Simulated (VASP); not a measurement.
# C₂H₄Br₂: constrained RPA: how the levels kept from screening move one pair's Coulomb integrals

C₂H₄Br₂, molecule in box, 8 atoms in the cell. PBE, constrained RPA for the effective Coulomb interaction; PAW potentials Br_GW, C_GW, H_GW (PBE set).

Room added around the molecule (Å): 8; Target states: HOMO and LUMO; Empty bands asked for: 435; Cutoff of the response function (eV): 80.

## Input

INCAR.step1:
```
SYSTEM = H2CBr
  ENCUT = 420
  PREC = Accurate
  ISMEAR = -1
  SIGMA = 0.02
  LASPH = .True.
  EDIFF = 1E-7
  GGA = PE
  ALGO = Normal
  NELM = 150
  LWAVE = .True.
  LCHARG = .False.
```

INCAR.step2, as INCAR.step1 but for:
```
- NELM = 150
+ NELM = 40
+ NELMIN = 12
+ NBANDS = 448
+ LOPTICS = .True.
```

INCAR.step3:
```
SYSTEM = H2CBr
  ENCUT = 420
  PREC = Accurate
  ISMEAR = -1
  SIGMA = 0.02
  LASPH = .True.
  GGA = PE
  ALGO = CRPA
  NBANDS = 448
  ENCUTGW = 80
  PRECFOCK = Fast
  LOCALIZED_BASIS = BLOCH
  LWAVE = .False.
  LCHARG = .False.
  NTARGET_STATES = 13 14
```

INCAR.step4, as INCAR.step3 but for:
```
+ NCRPA_BANDS = 13 14
```

INCAR.step5 to INCAR.step6 change the same tag again: NCRPA_BANDS = 12 13 14 15, 11 12 13 14 15 16.

KPOINTS:
```
k-points
0
Gamma
  1 1 1
```

POSCAR:
```
H2CBr
1.0
   11.7200000000      0.0000000000      0.0000000000
    0.0000000000     11.7500000000      0.0000000000
    0.0000000000      0.0000000000     10.5100000000
Br C H
2 2 4
Direct
    0.3413139900      0.5398808600      0.4345052300
    0.5532849800      0.3405702100      0.5503568000
    0.4848634900      0.5739063800      0.5177783100
    0.5781228700      0.4920936200      0.4829733500
    0.5081058000      0.6594297900      0.4869219800
    0.4678412900      0.5742127700      0.6195195000
    0.5870989800      0.4829191500      0.3804805000
    0.6586860100      0.5209617100      0.5236203600
```

Commands (each step's output is kept before the next begins):
```
cat potpaw_PBE.64/Br_GW/POTCAR potpaw_PBE.64/C_GW/POTCAR potpaw_PBE.64/H_GW/POTCAR > POTCAR
cp INCAR.step1 INCAR
mpirun -np 4 vasp_std > vasp.out
cp INCAR.step2 INCAR
mpirun -np 4 vasp_std > vasp.out
cp INCAR.step3 INCAR
mpirun -np 4 vasp_std > vasp.out
rm WFULL*.tmp
cp INCAR.step4 INCAR
mpirun -np 4 vasp_std > vasp.out
rm WFULL*.tmp
cp INCAR.step5 INCAR
mpirun -np 4 vasp_std > vasp.out
rm WFULL*.tmp
cp INCAR.step6 INCAR
mpirun -np 4 vasp_std > vasp.out
```

## Result

- Smallest screened Coulomb mean in the table (eV): 5.72
- Largest (eV): 5.73

The same integrals with different levels kept from screening:

| Transitions left out of the screening | Number of target states | Screened Coulomb mean (eV) | Screened exchange between states (eV) | Bare exchange between states (eV) |
|---|---|---|---|---|
| nothing | 2 | 5.72 | 0.14 | 0.22 |
| HOMO and LUMO (bands 13 to 14) | 2 | 5.72 | 0.15 | 0.22 |
| HOMO-1 to LUMO+1 (bands 12 to 15) | 2 | 5.72 | 0.15 | 0.22 |
| HOMO-2 to LUMO+2 (bands 11 to 16) | 2 | 5.73 | 0.15 | 0.22 |

Target levels:

| Band | Energy (eV) | Occupation |
|---|---|---|
| 13 | -6.18 | 1.00 |
| 14 | -1.14 | 0.00 |

VASP 6.6.1 took 420 s on 4 cores (AMD EPYC 7R43 (Zen 3)), a shared host.
